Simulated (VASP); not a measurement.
Write the native input for VASP 6.6.1 that does the following.

- Task: relaxation of cell and atoms
- Functional: PBE
- Potentials or basis: VASP PAW PBE potentials, release 64 (In_d, S, F)
- Cutoff: 600 eV
- k mesh: 8 × 8 × 8
- Occupations: gaussian, width 0.1 eV
- Spin: no spin polarisation
- Dipole correction: no
- Further INCAR settings: ALGO = Normal; EDIFF = 1e-06; IBRION = 2; EDIFFG = -0.01; NSW = 100; ISIF = 3

The structure of InS3F4 lies in POSCAR:

```
InS3F4
1.0
    5.0597586353      0.0000000000      0.0000000000
    0.0000000000      5.0597586353      0.0000000000
    0.0000000000      0.0000000000      5.0597586353
In S F
1 3 4
Direct
    0.0000000000      0.0000000000      0.0000000000
    0.0000000000      0.5000000000      0.5000000000
    0.5000000000      0.0000000000      0.5000000000
    0.5000000000      0.5000000000      0.0000000000
    0.5000000000      0.5000000000      0.5000000000
    0.5000000000      0.0000000000      0.0000000000
    0.0000000000      0.0000000000      0.5000000000
    0.0000000000      0.5000000000      0.0000000000
```

The cell was built by a generator and needn't be a form met in nature.

The cell isn't the ideal one: species swapped into the Mg3NiO4 type (Pm-3m, No. 221).

The input as run:

INCAR

```
SYSTEM = InS3F4
ALGO = Normal
EDIFF = 1E-6
EDIFFG = -0.01
ENCUT = 600
GGA = PE
IBRION = 2
ISIF = 3
ISMEAR = 0
LASPH = .TRUE.
LCHARG = .FALSE.
LREAL = .FALSE.
LWAVE = .FALSE.
NELM = 60
NSW = 100
PREC = Accurate
SIGMA = 0.1
```

KPOINTS

```
k-points
0
G
  8 8 8
  0 0 0
```

Potentials or basis: VASP PAW PBE potentials, release 64 (In_d, S, F).

The run is started by

```sh
$ cat potpaw_PBE.64/In_d/POTCAR potpaw_PBE.64/S/POTCAR potpaw_PBE.64/F/POTCAR > POTCAR
$ mpirun -np 1 vasp_std > vasp.out
```

It gave:

| Quantity | Value |
| --- | --- |
| Relaxed volume | 16.17 Å³/atom |
| Relaxed cell | a = 5.057 Å, b = 5.057 Å, c = 5.057 Å, α = 90.00°, β = 90.00°, γ = 90.00° |
| Space group after relaxing (to 0.05 Å) | Pm-3m (No. 221) |
| Energy gained by relaxing | 0.0 meV/atom |
| Ionic steps | 2 |
| Pressure after relaxing | 0.0 GPa |
| Band gap on the k mesh | none (metal or under the smearing width) |

Caveat: an odd number of electrons without spin polarisation forces a metal; a magnetic or distorted state may lie lower.

Wall time 4.9 min on 1 thread of Intel(R) Xeon(R) Platinum 8488C (Sapphire Rapids), on a shared host, peak memory 0.35 GiB.
